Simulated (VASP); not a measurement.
Level of theory: PBE GGA, VASP's PBE PAW potentials (set 64) (plane waves; VASP).

A VASP calculation is set up with these files.

### POSCAR
```
C7Si
1
    3.8113679356    -0.0000000000    -0.0000000000
    0.0000000000     3.8113679356     0.0000000000
    0.0000000000     0.0000000000     3.8113679356
C Si
7 1
Direct
  0.9828973667   0.0171026333   0.0171026333
  0.2500000000   0.2500000000   0.2500000000
  0.5171026333   0.4828973667   0.0171026333
  0.7500000000   0.7500000000   0.2500000000
  0.5171026333   0.0171026333   0.4828973667
  0.7500000000   0.2500000000   0.7500000000
  0.9828973667   0.4828973667   0.4828973667
  0.2500000000   0.7500000000   0.7500000000
```

File KPOINTS:
```
Automatic
0
Gamma
  5 5 5
0 0 0
```

### INCAR
```
! general
SYSTEM = C7Si
PREC   = Accurate
ENCUT  = 500
LREAL  = F
LASPH  = T

! electronic loop
EDIFF  = 1E-6
NELM   = 100
ALGO   = Normal

! smearing
ISMEAR = 0
SIGMA  = 0.05

! functional
GGA    = PE

! ions
IBRION = 2
NSW    = 60
ISIF   = 3
EDIFFG = -0.02

! output
LWAVE  = F
LCHARG = F
```

POTCAR, in this order: C Si (PBE.64 set). Program: vasp_std.

The run wrote:

**OSZICAR**
```
       N       E                     dE             d eps       ncg     rms          rms(c)
DAV:   1     0.980441032245E+02    0.98044E+02   -0.16546E+04   420   0.142E+03
DAV:   2    -0.624871208745E+02   -0.16053E+03   -0.15161E+03   595   0.249E+02
DAV:   3    -0.686482376969E+02   -0.61611E+01   -0.61074E+01   536   0.493E+01
DAV:   4    -0.687491789611E+02   -0.10094E+00   -0.10070E+00   560   0.652E+00
DAV:   5    -0.687518588282E+02   -0.26799E-02   -0.26788E-02   544   0.865E-01    0.131E+01
DAV:   6    -0.663163125503E+02    0.24355E+01   -0.39154E+00   519   0.111E+01    0.719E+00
DAV:   7    -0.657734729175E+02    0.54284E+00   -0.94127E-01   528   0.599E+00    0.270E+00
DAV:   8    -0.657553547735E+02    0.18118E-01   -0.10016E-01   556   0.201E+00    0.676E-01
DAV:   9    -0.657560525143E+02   -0.69774E-03   -0.99212E-03   515   0.656E-01    0.107E-01
DAV:  10    -0.657561452737E+02   -0.92759E-04   -0.47045E-04   521   0.165E-01    0.530E-02
DAV:  11    -0.657561890768E+02   -0.43803E-04   -0.14030E-04   574   0.813E-02    0.201E-02
DAV:  12    -0.657561861174E+02    0.29594E-05   -0.34157E-05   526   0.336E-02    0.658E-03
DAV:  13    -0.657561874178E+02   -0.13004E-05   -0.21649E-06   355   0.121E-02    0.201E-03
DAV:  14    -0.657561876470E+02   -0.22914E-06   -0.41528E-07   340   0.548E-03
   1 F= -.65756188E+02 E0= -.65756188E+02  d E =-.657562E+02
       N       E                     dE             d eps       ncg     rms          rms(c)
DAV:   1    -0.657561271570E+02    0.60261E-04   -0.11506E-02   480   0.782E-01    0.389E-02
DAV:   2    -0.657561305241E+02   -0.33671E-05   -0.12873E-04   523   0.834E-02    0.142E-02
DAV:   3    -0.657561266093E+02    0.39148E-05   -0.11141E-05   495   0.251E-02    0.527E-03
DAV:   4    -0.657561263942E+02    0.21508E-06   -0.20559E-06   415   0.980E-03
   2 F= -.65756126E+02 E0= -.65756126E+02  d E =0.612528E-04
       N       E                     dE             d eps       ncg     rms          rms(c)
DAV:   1    -0.657561993103E+02   -0.72701E-04   -0.54674E-03   460   0.539E-01    0.267E-02
DAV:   2    -0.657562020162E+02   -0.27059E-05   -0.60737E-05   523   0.573E-02    0.976E-03
DAV:   3    -0.657562013935E+02    0.62267E-06   -0.56215E-06   495   0.177E-02
   3 F= -.65756201E+02 E0= -.65756201E+02  d E =-.137465E-04
```

**OUTCAR**
```
------------------------ aborting loop because EDIFF is reached ----------------------------------------
  FORCE on cell =-STRESS in cart. coord.  units (eV):
  Direction    XX          YY          ZZ          XY          YZ          ZX
  --------------------------------------------------------------------------------------
  Total       -0.0046441     -0.0046441     -0.0046441      0.0000000     -0.0000000     -0.0000000
  in kB       -0.1343798     -0.1343798     -0.1343798      0.0000000     -0.0000000     -0.0000000
  external PRESSURE =      -0.1343798 kB  Pullay stress =       0.0000000 kB
  volume of cell :       55.37
      direct lattice vectors                 reciprocal lattice vectors
     3.811463591 -0.000000000 -0.000000000     0.262366405  0.000000000  0.000000000
     0.000000000  3.811463591  0.000000000     0.000000000  0.262366405 -0.000000000
    -0.000000000  0.000000000  3.811463591     0.000000000  0.000000000  0.262366405
 POSITION                                       TOTAL-FORCE (eV/Angst)
 -----------------------------------------------------------------------------------
      3.74609      0.06538      0.06538        -0.000574      0.000574      0.000574
      0.95287      0.95287      0.95287        -0.000000     -0.000000      0.000000
      1.97111      1.84036      0.06538         0.000574     -0.000574      0.000574
      2.85860      2.85860      0.95287        -0.000000     -0.000000      0.000000
      1.97111      0.06538      1.84036         0.000574      0.000574     -0.000574
      2.85860      0.95287      2.85860        -0.000000     -0.000000      0.000000
      3.74609      1.84036      1.84036        -0.000574     -0.000574     -0.000574
      0.95287      2.85860      2.85860        -0.000000     -0.000000      0.000000
 -----------------------------------------------------------------------------------
    total drift:                               -0.000000     -0.000000     -0.000000
  FREE ENERGIE OF THE ION-ELECTRON SYSTEM (eV)
  ---------------------------------------------------
  free  energy   TOTEN  =       -65.7562013935 eV

  energy  without entropy=      -65.7562013935  energy(sigma->0) =      -65.75620139

 reached required accuracy - stopping structural energy minimisation
```
(Selected blocks of OUTCAR.)

**CONTCAR**
```
C7Si
   1.00000000000000
     3.8114635914929460   -0.0000000000000000   -0.0000000000000000
     0.0000000000000000    3.8114635914929460    0.0000000000000000
    -0.0000000000000000    0.0000000000000000    3.8114635914929460
  C               Si
     7     1
Direct
     0.9828474149781621    0.0171525850218379    0.0171525850218379
     0.2500000000000000    0.2500000000000000    0.2500000000000000
     0.5171525850218379    0.4828474149781621    0.0171525850218379
     0.7500000000000000    0.7500000000000000    0.2500000000000000
     0.5171525850218379    0.0171525850218379    0.4828474149781621
     0.7500000000000000    0.2500000000000000    0.7500000000000000
     0.9828474149781621    0.4828474149781621    0.4828474149781621
     0.2500000000000000    0.7500000000000000    0.7500000000000000
```

### OUTCAR
```
 val. band max:        9.3641383719   @ k =   0.0000   0.0000   0.0000

 cond. band min:      12.0247369085   @ k =   0.2000   0.0000   0.0000


 Fermi energy:         9.5803360253

 k-point     1 :       0.0000    0.0000    0.0000
  band No.  band energies     occupation
      1     -10.4296      2.00000
      2      -3.2792      2.00000
      3      -3.2792      2.00000
      4      -2.8701      2.00000
      5      -2.8701      2.00000
      6      -2.8701      2.00000
      7      -0.0128      2.00000
      8       3.2942      2.00000
      9       3.2942      2.00000
     10       3.2942      2.00000
     11       4.0098      2.00000
     12       4.0098      2.00000
     13       4.0098      2.00000
     14       9.3641      2.00000
     15       9.3641      2.00000
     16       9.3641      2.00000
     17      12.2823      0.00000
     18      12.2823      0.00000
     19      12.2823      0.00000
     20      12.6869      0.00000
     21      12.6869      0.00000

 k-point     2 :       0.2000    0.0000    0.0000
  band No.  band energies     occupation
      1     -10.1125      2.00000
      2      -5.4121      2.00000
      3      -3.1261      2.00000
      4      -2.7084      2.00000
      5      -2.7084      2.00000
      6      -1.3934      2.00000
      7       1.1994      2.00000
      8       2.7107      2.00000
      9       2.8378      2.00000
     10       2.8378      2.00000
     11       3.3025      2.00000
     12       4.0834      2.00000
     13       4.0834      2.00000
     14       8.5102      2.00000
     15       8.5102      2.00000
     16       8.5676      2.00000
     17      12.0247      0.00000
     18      13.5282      0.00000
     19      13.5282      0.00000
     20      13.5509      0.00000
     21      13.9190      0.00000

 k-point     3 :       0.4000    0.0000    0.0000
  band No.  band energies     occupation
      1      -9.2092      2.00000
      2      -7.4335      2.00000
      3      -2.8344      2.00000
...
```
